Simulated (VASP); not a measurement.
Given:

```xyz
53
Lattice="12.1500 0.0000 0.0000 0.0000 12.1500 0.0000 0.0000 0.0000 12.1500" Properties=species:S:1:pos:R:3 pbc="T T T"
Tl     0.0000     0.0000     0.0000
Tl     0.0000     0.0000     4.0500
Tl     0.0000     0.0000     8.1000
Tl     0.0000     4.0500     0.0000
Tl     0.0000     4.0500     4.0500
Tl     0.0000     4.0500     8.1000
Tl     0.0000     8.1000     0.0000
Tl     0.0000     8.1000     4.0500
Tl     0.0000     8.1000     8.1000
Tl     4.0500     0.0000     0.0000
Tl     4.0500     0.0000     4.0500
Tl     4.0500     0.0000     8.1000
Tl     4.0500     4.0500     0.0000
Tl     4.0500     4.0500     8.1000
Tl     4.0500     8.1000     0.0000
Tl     4.0500     8.1000     4.0500
Tl     4.0500     8.1000     8.1000
Tl     8.1000     0.0000     0.0000
Tl     8.1000     0.0000     4.0500
Tl     8.1000     0.0000     8.1000
Tl     8.1000     4.0500     0.0000
Tl     8.1000     4.0500     4.0500
Tl     8.1000     4.0500     8.1000
Tl     8.1000     8.1000     0.0000
Tl     8.1000     8.1000     4.0500
Tl     8.1000     8.1000     8.1000
Br     2.0250     2.0250     2.0250
Br     2.0250     2.0250     6.0750
Br     2.0250     2.0250    10.1250
Br     2.0250     6.0750     2.0250
Br     2.0250     6.0750     6.0750
Br     2.0250     6.0750    10.1250
Br     2.0250    10.1250     2.0250
Br     2.0250    10.1250     6.0750
Br     2.0250    10.1250    10.1250
Br     6.0750     2.0250     2.0250
Br     6.0750     2.0250     6.0750
Br     6.0750     2.0250    10.1250
Br     6.0750     6.0750     2.0250
Br     6.0750     6.0750     6.0750
Br     6.0750     6.0750    10.1250
Br     6.0750    10.1250     2.0250
Br     6.0750    10.1250     6.0750
Br     6.0750    10.1250    10.1250
Br    10.1250     2.0250     2.0250
Br    10.1250     2.0250     6.0750
Br    10.1250     2.0250    10.1250
Br    10.1250     6.0750     2.0250
Br    10.1250     6.0750     6.0750
Br    10.1250     6.0750    10.1250
Br    10.1250    10.1250     2.0250
Br    10.1250    10.1250     6.0750
Br    10.1250    10.1250    10.1250
```
Cell charge +1.

These are PBE GGA, VASP's PBE PAW potentials (set 64) (plane waves; VASP) values and carry that method's errors. Numerical set-up: PREC = Normal, LREAL = Auto, ISYM = 0, NELECT = 526.0, EDIFF = 1E-5, 400 eV cut-off, 1×1×1 Γ-centred mesh, Gaussian smearing of 0.050 eV, potentials Tl_d Br.

The cell is charged, with a uniform compensating background. The supercell is sampled at Γ alone, which is coarse: total energies, pressure and levels can be off, energies of defects by several tenths of an eV.

Question: The ions are relaxed. Give the cell that the relaxation ends in.

Answer: 
```xyz
53
Lattice="12.1500 0.0000 0.0000 0.0000 12.1500 0.0000 0.0000 0.0000 12.1500" Properties=species:S:1:pos:R:3 pbc="T T T"
Tl     0.0106     0.0106     0.0106
Tl     0.0207     0.0207     4.0499
Tl     0.0106     0.0106     8.0893
Tl     0.0209     4.0499     0.0207
Tl     0.1718     4.0499     4.0499
Tl     0.0207     4.0499     8.0792
Tl     0.0106     8.0893     0.0105
Tl     0.0207     8.0792     4.0499
Tl     0.0106     8.0893     8.0893
Tl     4.0499     0.0209     0.0207
Tl     4.0499     0.1718     4.0499
Tl     4.0499     0.0207     8.0792
Tl     4.0584     4.0584     0.1762
Tl     4.0499     4.0499     7.9282
Tl     4.0499     8.0794     0.0207
Tl     4.0499     7.9281     4.0500
Tl     4.0499     8.0792     8.0792
Tl     8.0893     0.0106     0.0106
Tl     8.0792     0.0207     4.0499
Tl     8.0893     0.0105     8.0893
Tl     8.0794     4.0499     0.0207
Tl     7.9281     4.0499     4.0500
Tl     8.0792     4.0499     8.0792
Tl     8.0893     8.0893     0.0105
Tl     8.0792     8.0792     4.0500
Tl     8.0893     8.0893     8.0893
Br     1.9571     1.9571     1.9571
Br     1.9573     1.9571     6.1424
Br     2.0172     2.0172    10.1248
Br     1.9569     6.1418     1.9583
Br     1.9570     6.1419     6.1413
Br     2.0173     6.0824    10.1249
Br     2.0174    10.1248     2.0173
Br     2.0174    10.1248     6.0825
Br     2.0603    10.1248    10.1249
Br     6.1416     1.9570     1.9582
Br     6.1419     1.9570     6.1413
Br     6.0824     2.0173    10.1249
Br     6.1414     6.1414     1.9586
Br     6.1424     6.1424     6.1413
Br     6.0823     6.0823    10.1250
Br     6.0824    10.1248     2.0174
Br     6.0824    10.1248     6.0824
Br     6.0395    10.1248    10.1249
Br    10.1248     2.0174     2.0173
Br    10.1248     2.0173     6.0825
Br    10.1248     2.0603    10.1249
Br    10.1248     6.0824     2.0174
Br    10.1248     6.0824     6.0824
Br    10.1248     6.0395    10.1249
Br    10.1248    10.1248     2.0603
Br    10.1248    10.1248     6.0395
Br    10.1249    10.1249    10.1249
```
Cell charge +1.

Question: How much energy does the relaxation gain?

Answer: The energy (σ→0) changes by -5.1 meV/atom, in 12 ionic steps.

| step | E(σ→0) (eV) | max force (eV/Å) | pressure (GPa) | volume (Å³) |
|---|---|---|---|---|
| 1 | -145.8856 | 0.198 | -1.02 | 1793.61 |
| 2 | -145.9062 | 0.217 | -1.03 | 1793.61 |
| 3 | -145.9841 | 0.187 | -0.98 | 1793.61 |
| 4 | -146.0889 | 0.184 | -0.94 | 1793.61 |
| 5 | -146.0368 | 0.229 | -0.86 | 1793.61 |
| 6 | -146.1176 | 0.152 | -0.99 | 1793.61 |
| 7 | -146.1193 | 0.143 | -0.95 | 1793.61 |
| 8 | -146.1359 | 0.086 | -0.96 | 1793.61 |
| 9 | -146.1360 | 0.081 | -0.95 | 1793.61 |
| 10 | -146.1500 | 0.064 | -0.94 | 1793.61 |
| 11 | -146.1502 | 0.055 | -0.94 | 1793.61 |
| 12 | -146.1568 | 0.028 | -0.94 | 1793.61 |

The cell is a supercell with a defect, built from a database entry that may be metastable or hypothetical: vac_Tl, charge +1. The run is not spin-polarised, so no state with unpaired spins was tried.
